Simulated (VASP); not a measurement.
OSZICAR of a VASP run on SrCl2 (fluorite):

**OSZICAR**
```
...
RMM:  11    -0.565532348200E+00   -0.11497E-08   -0.42206E-06   920   0.355E-04
RMM:  12    -0.565532348580E+00   -0.38024E-09   -0.19869E-07   804   0.272E-04
RMM:  13    -0.565532348305E+00    0.27486E-09   -0.89235E-07   669   0.243E-04
RMM:  14    -0.565532348301E+00    0.43927E-11   -0.82602E-08   591   0.237E-04
 Linear response to external field, progress :
  Direction:   1
       N       E                     dE             d eps       ncg     rms          rms(c)
RMM:   1    -0.521352937223E+00   -0.52135E+00   -0.15148E+00  1908   0.430E+00
RMM:   2    -0.542926699677E+00   -0.21574E-01   -0.59409E-02  2006   0.103E+00    0.202E+00
RMM:   3    -0.483433447896E+00    0.59493E-01   -0.12390E-01  1744   0.170E+00    0.104E+00
RMM:   4    -0.489371428216E+00   -0.59380E-02   -0.66950E-02  1865   0.126E+00    0.339E-01
RMM:   5    -0.499804793627E+00   -0.10433E-01   -0.49108E-03  2018   0.380E-01    0.489E-02
RMM:   6    -0.500242235967E+00   -0.43744E-03   -0.10541E-03  2105   0.134E-01    0.363E-02
RMM:   7    -0.500896477643E+00   -0.65424E-03   -0.20659E-04  2064   0.587E-02    0.149E-02
RMM:   8    -0.500993384234E+00   -0.96907E-04   -0.81289E-05  2220   0.240E-02    0.646E-03
RMM:   9    -0.501035715651E+00   -0.42331E-04   -0.31123E-05  2064   0.106E-02    0.224E-03
RMM:  10    -0.501042666282E+00   -0.69506E-05   -0.11142E-05  2155   0.599E-03    0.165E-03
RMM:  11    -0.501032145215E+00    0.10521E-04   -0.91893E-06  2091   0.360E-03    0.431E-04
RMM:  12    -0.501032542341E+00   -0.39713E-06   -0.22356E-06  2286   0.153E-03    0.522E-04
RMM:  13    -0.501031266285E+00    0.12761E-05   -0.16659E-06  2057   0.601E-04    0.894E-04
RMM:  14    -0.501034034725E+00   -0.27684E-05   -0.11088E-07  1961   0.699E-04    0.209E-04
RMM:  15    -0.501034875165E+00   -0.84044E-06   -0.65330E-08  1995   0.326E-04    0.305E-04
RMM:  16    -0.501034644214E+00    0.23095E-06   -0.44439E-08  1616   0.222E-04    0.165E-04
RMM:  17    -0.501034221093E+00    0.42312E-06   -0.20608E-08  1820   0.242E-04    0.936E-06
 Linear response to external field, progress :
  Direction:   2
       N       E                     dE             d eps       ncg     rms          rms(c)
RMM:   1    -0.520889979454E+00   -0.52089E+00   -0.15102E+00  1920   0.430E+00
RMM:   2    -0.542900625283E+00   -0.22011E-01   -0.59311E-02  2025   0.104E+00    0.202E+00
RMM:   3    -0.483418212783E+00    0.59482E-01   -0.12372E-01  1751   0.170E+00    0.104E+00
RMM:   4    -0.489404128820E+00   -0.59859E-02   -0.67594E-02  1874   0.126E+00    0.339E-01
RMM:   5    -0.499838983252E+00   -0.10435E-01   -0.49454E-03  2037   0.382E-01    0.496E-02
RMM:   6    -0.500240513287E+00   -0.40153E-03   -0.10817E-03  2121   0.136E-01    0.368E-02
RMM:   7    -0.500872821886E+00   -0.63231E-03   -0.24166E-04  2080   0.596E-02    0.155E-02
RMM:   8    -0.500999445637E+00   -0.12662E-03   -0.14960E-04  2232   0.249E-02    0.649E-03
RMM:   9    -0.501036178603E+00   -0.36733E-04   -0.46391E-05  2073   0.114E-02    0.207E-03
RMM:  10    -0.501042556460E+00   -0.63779E-05   -0.16252E-05  2169   0.639E-03    0.155E-03
RMM:  11    -0.501030639069E+00    0.11917E-04   -0.95461E-06  2105   0.360E-03    0.442E-04
RMM:  12    -0.501031389740E+00   -0.75067E-06   -0.52199E-06  2304   0.160E-03    0.464E-04
RMM:  13    -0.501030189117E+00    0.12006E-05   -0.32972E-06  2140   0.697E-04    0.104E-03
RMM:  14    -0.501032070500E+00   -0.18814E-05   -0.76847E-07  1960   0.799E-04    0.172E-04
RMM:  15    -0.501032466983E+00   -0.39648E-06   -0.52643E-07  2069   0.336E-04    0.852E-05
RMM:  16    -0.501032728161E+00   -0.26118E-06   -0.39390E-07  1601   0.221E-04    0.588E-05
RMM:  17    -0.501032838028E+00   -0.10987E-06   -0.24198E-07  1287   0.204E-04    0.214E-05
RMM:  18    -0.501032862413E+00   -0.24384E-07   -0.93486E-08  1153   0.199E-04    0.876E-06
 Linear response to external field, progress :
  Direction:   3
       N       E                     dE             d eps       ncg     rms          rms(c)
RMM:   1    -0.520881743320E+00   -0.52088E+00   -0.15101E+00  1915   0.430E+00
RMM:   2    -0.542902578656E+00   -0.22021E-01   -0.59323E-02  2024   0.104E+00    0.202E+00
RMM:   3    -0.483419863201E+00    0.59483E-01   -0.12377E-01  1751   0.170E+00    0.104E+00
RMM:   4    -0.489406701983E+00   -0.59868E-02   -0.67639E-02  1875   0.126E+00    0.339E-01
RMM:   5    -0.499843973710E+00   -0.10437E-01   -0.49600E-03  2035   0.382E-01    0.497E-02
RMM:   6    -0.500240808711E+00   -0.39684E-03   -0.10774E-03  2119   0.136E-01    0.368E-02
RMM:   7    -0.500874894046E+00   -0.63409E-03   -0.24510E-04  2085   0.597E-02    0.154E-02
RMM:   8    -0.501000689890E+00   -0.12580E-03   -0.25805E-05  2235   0.247E-02    0.647E-03
RMM:   9    -0.501036563588E+00   -0.35874E-04   -0.46442E-05  2073   0.113E-02    0.210E-03
RMM:  10    -0.501042507004E+00   -0.59434E-05   -0.11580E-05  2157   0.635E-03    0.158E-03
RMM:  11    -0.501030491003E+00    0.12016E-04   -0.36008E-06  2120   0.367E-03    0.455E-04
RMM:  12    -0.501030667836E+00   -0.17683E-06   -0.31134E-06  2296   0.158E-03    0.648E-04
RMM:  13    -0.501030203727E+00    0.46411E-06   -0.94879E-07  2062   0.601E-04    0.833E-04
RMM:  14    -0.501029833970E+00    0.36976E-06   -0.98253E-07  2073   0.361E-04    0.103E-03
RMM:  15    -0.501029326363E+00    0.50761E-06   -0.12127E-07  1923   0.256E-04    0.121E-03
RMM:  16    -0.501029426134E+00   -0.99771E-07   -0.25075E-07  1298   0.198E-04    0.118E-03
RMM:  17    -0.501029839749E+00   -0.41362E-06   -0.22352E-07  1685   0.250E-04    0.988E-04
RMM:  18    -0.501031000256E+00   -0.11605E-05   -0.15935E-07  1738   0.335E-04    0.593E-04
RMM:  19    -0.501031786191E+00   -0.78593E-06   -0.66422E-08  1709   0.292E-04    0.317E-04
RMM:  20    -0.501032291710E+00   -0.50552E-06   -0.87733E-08  1490   0.232E-04    0.156E-04
RMM:  21    -0.501032598251E+00   -0.30654E-06   -0.13208E-07  1271   0.211E-04    0.631E-05
RMM:  22    -0.501032752554E+00   -0.15430E-06   -0.14028E-07  1130   0.199E-04    0.202E-05
RMM:  23    -0.501032811665E+00   -0.59111E-07   -0.13890E-07   940   0.189E-04    0.269E-06
 Linear response DOF=           2
 Linear response progress:
  Degree of freedom:   1/  2
       N       E                     dE             d eps       ncg     rms          rms(c)
RMM:   1    -0.290242406688E+00   -0.29024E+00    0.42921E-01  1574   0.401E+00
RMM:   2    -0.292112288584E+00   -0.18699E-02   -0.43303E-02  1731   0.917E-01    0.364E-01
RMM:   3    -0.292370205989E+00   -0.25792E-03   -0.30995E-03  1910   0.307E-01    0.242E-01
RMM:   4    -0.292242017567E+00    0.12819E-03   -0.67052E-04  1889   0.161E-01    0.548E-02
RMM:   5    -0.292455504721E+00   -0.21349E-03   -0.89344E-05  1986   0.503E-02    0.178E-02
RMM:   6    -0.292543769038E+00   -0.88264E-04   -0.15733E-05  2051   0.210E-02    0.540E-03
RMM:   7    -0.292518319786E+00    0.25449E-04   -0.45567E-06  2128   0.870E-03    0.729E-04
RMM:   8    -0.292520009733E+00   -0.16899E-05   -0.45841E-06  2288   0.379E-03    0.347E-04
RMM:   9    -0.292518925538E+00    0.10842E-05    0.21265E-07  2303   0.144E-03    0.284E-04
RMM:  10    -0.292518526742E+00    0.39880E-06    0.33179E-07  2334   0.726E-04    0.193E-04
RMM:  11    -0.292517202911E+00    0.13238E-05   -0.12275E-07  2266   0.414E-04    0.746E-05
RMM:  12    -0.292516755977E+00    0.44693E-06   -0.11443E-08  2357   0.247E-04    0.497E-05
RMM:  13    -0.292517000918E+00   -0.24494E-06   -0.10627E-09  2254   0.161E-04    0.147E-05
RMM:  14    -0.292517124861E+00   -0.12394E-06   -0.10017E-07  2316   0.114E-04    0.115E-05
RMM:  15    -0.292517073062E+00    0.51799E-07   -0.11622E-07  2237   0.865E-05    0.158E-06
RMM:  16    -0.292517062694E+00    0.10368E-07   -0.60408E-08  2160   0.697E-05    0.319E-06
RMM:  17    -0.292517063862E+00   -0.11688E-08   -0.46829E-08  1776   0.596E-05    0.333E-06
 Linear response progress:
  Degree of freedom:   2/  2
       N       E                     dE             d eps       ncg     rms          rms(c)
RMM:   1    -0.199012226964E+00   -0.19901E+00   -0.18819E-02  3156   0.268E+00
RMM:   2    -0.196048823089E+00    0.29634E-02   -0.57425E-03  2463   0.442E-01    0.230E-01
RMM:   3    -0.196542866274E+00   -0.49404E-03   -0.36366E-04  2782   0.106E-01    0.138E-01
RMM:   4    -0.197201394012E+00   -0.65853E-03   -0.25659E-04  2750   0.729E-02    0.148E-02
RMM:   5    -0.197036121267E+00    0.16527E-03   -0.51614E-05  3142   0.279E-02    0.115E-02
RMM:   6    -0.197013386655E+00    0.22735E-04   -0.10505E-05  3466   0.114E-02    0.402E-03
RMM:   7    -0.197046356973E+00   -0.32970E-04   -0.34674E-06  3244   0.503E-03    0.192E-03
RMM:   8    -0.197043799927E+00    0.25570E-05    0.20410E-05  3500   0.216E-03    0.235E-04
RMM:   9    -0.197043973565E+00   -0.17364E-06   -0.81429E-06  3708   0.843E-04    0.131E-04
RMM:  10    -0.197043770055E+00    0.20351E-06    0.26895E-06  3777   0.371E-04    0.516E-05
RMM:  11    -0.197044043954E+00   -0.27390E-06   -0.25912E-06  3699   0.185E-04    0.433E-05
RMM:  12    -0.197043903044E+00    0.14091E-06    0.92958E-07  3762   0.111E-04    0.183E-05
RMM:  13    -0.197043889007E+00    0.14037E-07   -0.69303E-07  3875   0.757E-05    0.140E-05
RMM:  14    -0.197043892468E+00   -0.34604E-08   -0.80543E-08  3740   0.618E-05    0.390E-06
 Linear response finished
```

Which electronic solver shows in the log?

The RMM lines here belong to the linear-response solver, and don't mean that ALGO was Fast or VeryFast. The INCAR had ALGO = Normal, whose ground-state steps (blocked Davidson) are labelled DAV.

Did the linear response converge? (E in these lines is a response energy, not the crystal's total energy.)

The linear response finished, and every loop shown in full ended well before the limit of NELM = 100 steps. The energies settled, but not all to within EDIFF = 1E-8: for the field along direction 1, the last dE is still 0.42312E-06. The level is LDA (Ceperley-Alder, Perdew-Zunger) with plane waves and VASP's LDA PAW potentials (set 64).

The compound is SrCl2 in the fluorite structure. It was relaxed first, which changed the volume by -7 %.
